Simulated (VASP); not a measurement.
# LiTmH4 (I4/mmm) in VASP: relaxation of cell and atoms with PBE

Aim: the relaxation of cell and atoms of LiTmH4 with PBE.

Everything below comes from runs of VASP 6.6.1. Logs are shortened: lines on timing, memory, paths and dates and some standing lists are left out, and cuts for length are marked.

## Step 1: The cell of the first run

It takes space group I4/mmm (No. 139, tetragonal). The conventional cell has a = 4.133 Å, b = 4.133 Å, c = 9.314 Å, α = 90.00°, β = 90.00°, γ = 90.00°. Li (site symmetry 4/mmm) has 8 H at 2.55 Å and 4 Tm at 2.92 Å within 3.4 Å. Tm (site symmetry 4/mmm) has 8 H at 2.55 Å and 4 Li at 2.92 Å within 3.4 Å. H (site symmetry 2mm) has 1 H at 1.67 Å within 2.2 Å.

The cell was built from a structure type or drawn by symmetry, and may not be a known phase.

## Step 2: Relaxation of cell and atoms, PBE

Contents of INCAR:

```
SYSTEM = LiTmH4
PREC = Accurate
ENCUT = 750
EDIFF = 1E-7
ISMEAR = 0
SIGMA = 0.15
LREAL = .FALSE.
LASPH = .TRUE.
NELM = 200
ALGO = Normal
ISIF = 3
LWAVE = .FALSE.
LCHARG = .FALSE.
GGA = PE
IBRION = 2
NSW = 36
EDIFFG = -0.08
GGA_COMPAT = .FALSE.
NELMIN = 4
LMAXMIX = 6
```

Contents of KPOINTS:

```
regular mesh
0
G
  4 4 4
  0 0 0
```

Contents of POSCAR:

```
LiTmH4
1.0
   -2.0663500100      2.0663500100      4.6569595600
    2.0663500100     -2.0663500100      4.6569595600
    2.0663500100      2.0663500100     -4.6569595600
Li Tm H
1 1 4
Direct
    0.0000000000      0.0000000000      0.0000000000
    0.5000000000      0.5000000000      0.0000000000
    0.3397794400      0.8397794400      0.5000000000
    0.8397794400      0.3397794400      0.5000000000
    0.6602205600      0.1602205600      0.5000000000
    0.1602205600      0.6602205600      0.5000000000
```

Potentials or basis: VASP PAW PBE potentials, release 64 (Li_sv, Tm_3, H), 4f in core.

Launch:

```
> cat potpaw_PBE.64/Li_sv/POTCAR potpaw_PBE.64/Tm_3/POTCAR potpaw_PBE.64/H/POTCAR > POTCAR
> mpirun -np 1 vasp_std > vasp.out
```

OUTCAR:

```text
SYSTEM = LiTmH4
   PREC = Accurate
   ENCUT = 750
   EDIFF = 1E-7
   ISMEAR = 0
   LREAL = .FALSE.
   LASPH = .TRUE.
   NELM = 200
   ISIF = 3
   GGA = PE
   IBRION = 2
   NSW = 36
   EDIFFG = -0.08
   NELMIN = 4

 ion  position               nearest neighbor table
   1  0.000  0.000  0.000-   2 2.92   2 2.92   2 2.92   2 2.92
   2  0.500  0.500  0.000-   1 2.92   1 2.92   1 2.92   1 2.92
   3  0.340  0.840  0.500-
   4  0.840  0.340  0.500-
   5  0.660  0.160  0.500-
   6  0.160  0.660  0.500-

  LATTYP: Found a body centered tetragonal cell.
 ALAT       =     4.1327000200
 C/A-ratio  =     2.2537128451

  Lattice vectors:

 A1 = (  -2.0663500100,   2.0663500100,   4.6569595600)
 A2 = (   2.0663500100,  -2.0663500100,   4.6569595600)
 A3 = (   2.0663500100,   2.0663500100,  -4.6569595600)

Analysis of symmetry for initial positions (statically):
=====================================================================
 Subroutine PRICEL returns:
 Original cell was already a primitive cell.

 Routine SETGRP: Setting up the symmetry group for a
 body centered tetragonal supercell.

 Subroutine GETGRP returns: Found 16 space group operations
 (whereof 16 operations were pure point group operations)
 out of a pool of 16 trial point group operations.

The static configuration has the point symmetry D_4h.

Analysis of symmetry for dynamics (positions and initial velocities):
=====================================================================
 Subroutine PRICEL returns:
 Original cell was already a primitive cell.

 Routine SETGRP: Setting up the symmetry group for a
 body centered tetragonal supercell.

 Subroutine GETGRP returns: Found 16 space group operations
 (whereof 16 operations were pure point group operations)
 out of a pool of 16 trial point group operations.

The dynamic configuration has the point symmetry D_4h.

 Subroutine INISYM returns: Found 16 space group operations
 (whereof 16 operations are pure point group operations),
 and found     1 'primitive' translations

----------------------------------------------------------------------------------------

                                     Primitive cell

  volume of cell :      79.5372
[... 86 lines left out ...]
   LREAL  =      F    real-space projection
   EDIFFG = -.8E-01   stopping-criterion for IOM
   NSW    =     36    number of steps for IOM
   IBRION =      2    ionic relax: 0-MD 1-quasi-New 2-CG
   NFREE  =      1    steps in history (QN), initial steepest desc. (CG)
   ISIF   =      3    stress and relaxation
   ISYM   =      2    0-nonsym 1-usesym 2-fastsym
   POTIM  = 0.5000    time-step for ionic-motion
   TEBEG  =    0.0;   TEEND  =   0.0 temperature during run
   PSTRESS=    0.0 pullay stress
   NELECT =      16.0000    total number of electrons
   NUPDOWN=      -1.0000    fix difference up-down
   EMIN   =  10.00;   EMAX   =-10.00  energy-range for DOS
   EFERMI =   0.00;   METHOD = LEGACY
   ISMEAR =     0;   SIGMA  =   0.15  broadening in eV -4-tet -1-fermi 0-gaus
   EFERMI_NEDOS =   21; number of points for ismear=-14 and -15
   IALGO  =     38    algorithm
   IMIX   =      4    mixing-type and parameters
     AMIX     =   0.40;   BMIX     =  1.00
     AMIX_MAG =   1.60;   BMIX_MAG =  1.00
  volume/ion in A,a.u.               =      13.26        89.46
  Fermi-wavevector in a.u.,A,eV,Ry     =   0.959234  1.812690 12.519137  0.920131
  Thomas-Fermi vector in A             =   2.088412
   LORBIT       =      0    0 simple, 1 ext, 2 COOP (PROOUT), +10 PAW based schemes
   GGA     = PE    functional components
   LHFCALC =     F    Hartree Fock is set to
   AEXX    =    0.0000 exact exchange contribution
   IVDW    =     0    specifies the selected vdW correction
   LEPSILON=     F    determine dielectric tensor
   LRPA    =     F    only Hartree local field effects (RPA)
 conjugate gradient relaxation of ions
 non-spin polarized calculation
 Gauss-broadening in eV      SIGMA  =   0.15
  energy-cutoff  :      750.00
  volume of cell :       79.54
 maximum number of plane-waves:      3736
 NGX is ok and might be reduce to    50
   NGX = 25   NGY = 25   NGZ = 25

--------------------------------------- Ionic step        1  -------------------------------------------

 number of electron      16.0000000 magnetization

 Free energy of the ion-electron system (eV)
  ---------------------------------------------------
  ext. energy  EPLUGINS =         0.00000000
  ---------------------------------------------------
  free energy    TOTEN  =       -18.49791050 eV

  energy without entropy =      -18.47846372  energy(sigma->0) =      -18.48818711

------------------------ aborting loop because EDIFF is reached ----------------------------------------

  FORCE on cell =-STRESS in cart. coord.  units (eV):
  Direction    XX          YY          ZZ          XY          YZ          ZX
  --------------------------------------------------------------------------------------
  -------------------------------------------------------------------------------------
  Total       -4.0748839     -4.0748839     -5.3891968      0.0000000      0.0000000      0.0000000
  in kB      -82.0834478    -82.0834478   -108.5586396      0.0000000      0.0000000      0.0000000
  external PRESSURE =     -90.9085117 kB  Pullay stress =       0.0000000 kB
[... 101 lines left out ...]
  FREE ENERGIE OF THE ION-ELECTRON SYSTEM (eV)
  ---------------------------------------------------
  free  energy   TOTEN  =       -19.8274074732 eV

  energy  without entropy=      -19.8112341558  energy(sigma->0) =      -19.81932081

[... ionic steps 4 to 10 ...]

--------------------------------------- Ionic step       11  -------------------------------------------

 number of electron      15.9999999 magnetization

------------------------ aborting loop because EDIFF is reached ----------------------------------------
[... 75 lines left out ...]
--------------------------------------- Ionic step       13  -------------------------------------------

 number of electron      16.0000000 magnetization

 Free energy of the ion-electron system (eV)
  ---------------------------------------------------
  ext. energy  EPLUGINS =         0.00000000
  ---------------------------------------------------
  free energy    TOTEN  =       -20.36327339 eV

  energy without entropy =      -20.36293876  energy(sigma->0) =      -20.36310608

 E-fermi :   0.2066     XC(G=0):  -7.8695

 val. band max:       -0.0655896433   @ k =   0.2500   0.2500   0.2500
 cond. band min:       0.4379140906   @ k =   0.0000   0.0000   0.0000
 fundamental gap:      0.5035037339
 Fermi energy:         0.2066207478

 k-point     1 :       0.0000    0.0000    0.0000
  band No.  band energies     occupation
      1     -46.7066      2.00000
      2     -25.1836      2.00000
      3     -25.1704      2.00000
      4     -25.1704      2.00000
      5      -6.6270      2.00000
      6      -3.6844      2.00000
      7      -2.2516      2.00000
      8       0.4379      0.02921
      9       1.3443      0.00000
     10       3.1150      0.00000
     11       3.1150      0.00000
     12       4.0192      0.00000
[... 211 lines left out ...]
  FREE ENERGIE OF THE ION-ELECTRON SYSTEM (eV)
  ---------------------------------------------------
  free  energy   TOTEN  =       -20.3632733933 eV

  energy  without entropy=      -20.3629387611  energy(sigma->0) =      -20.36310608

 reached required accuracy - stopping structural energy minimisation
```

It took 5.2 min on 1 thread of AMD EPYC 9R45 (Zen 5), shared host; peak memory 0.39 GiB.

What came out:

```yaml
Free_energy: -20.3633 eV
Relaxed_volume: 12.59 Å³/atom
Relaxed_cell: a = 5.721 Å, b = 5.721 Å, c = 5.721 Å, α = 140.36°, β = 140.36°, γ = 57.30°
Space_group_after_relaxing_to_0.1_Å: I4/mmm (No. 139)
Energy_gained_by_relaxing: 310.9 meV/atom
Ionic_steps: 13
Pressure_after_relaxing: -0.1 GPa
Largest_force_after_relaxing: 0.017 eV/Å
Band_gap_on_the_k_mesh: zero (bands 8 and 9 overlap by 1.10 eV)
```

Forces on the atoms (eV/Å):
```
Li   0.000  0.000  0.000
Tm   0.000  0.000  0.000
H    0.000  0.000 -0.017
H    0.000  0.000 -0.017
H    0.000  0.000  0.017
H    0.000  0.000  0.017
```

Step by step:
```tsv
step	energy change (eV)	largest force (eV/Å)	pressure (GPa)	volume (Å³)
1	0.0000	1.3589	-9.09	79.54
2	-0.7552	1.2808	-6.21	71.19
3	-1.3295	0.6590	4.97	57.92
4	-1.5073	0.3485	4.65	59.38
5	-1.6234	0.1373	4.47	61.61
6	-1.7493	0.0598	0.74	66.65
7	-1.7548	0.3080	-2.77	73.51
8	-1.7720	0.1994	-1.35	70.39
9	-1.8167	0.2147	-0.31	70.80
10	-1.8249	0.2239	0.40	71.00
11	-1.8475	0.1008	0.57	71.89
12	-1.8571	0.0509	0.88	72.95
13	-1.8654	0.0174	-0.15	75.55
```

Final structure:
```xyz
6
Lattice="-1.9397 1.9397 5.0203 1.9397 -1.9397 5.0203 1.9397 1.9397 -5.0203" Properties=species:S:1:pos:R:3 pbc="T T T"
Li    1.9397    1.9397   -5.0203
Tm    1.9397    1.9397    0.0000
H     1.9397    0.0000    3.9475
H     0.0000    1.9397    3.9475
H     0.0000    1.9397    1.0728
H     1.9397    0.0000    1.0728
```

Levels at points of the mesh, in eV from the Fermi level:
| k point | band 5 | band 6 | band 7 | band 8 | band 9 | band 10 | band 11 | band 12 |
| --- | --- | --- | --- | --- | --- | --- | --- | --- |
| (0.00, 0.00, 0.00) | -6.83 | -3.89 | -2.46 | 0.23 | 1.14 | 2.91 | 2.91 | 3.81 |
| (0.50, 0.00, 0.00) | -5.56 | -3.69 | -3.15 | -1.25 | 1.24 | 2.29 | 3.40 | 4.33 |
| (0.50, 0.50, 0.00) | -3.62 | -3.25 | -2.90 | -2.33 | -0.28 | 2.35 | 3.84 | 4.70 |
| (0.50, 0.50, 0.50) | -6.42 | -4.04 | -3.68 | 0.81 | 2.69 | 3.17 | 3.17 | 3.83 |

Caveat: the k points lie up to 0.43 Å⁻¹ apart in the final cell, too coarse for converged energies and pressures of a metal; the electronic state changed during the relaxation; spin-orbit coupling is left out, which moves the levels of the heavy elements; the 4f electrons are frozen in the core, so they carry no moment and show no levels. Spin polarisation is off, so any magnetic state and its effect on volume and gap are missing.
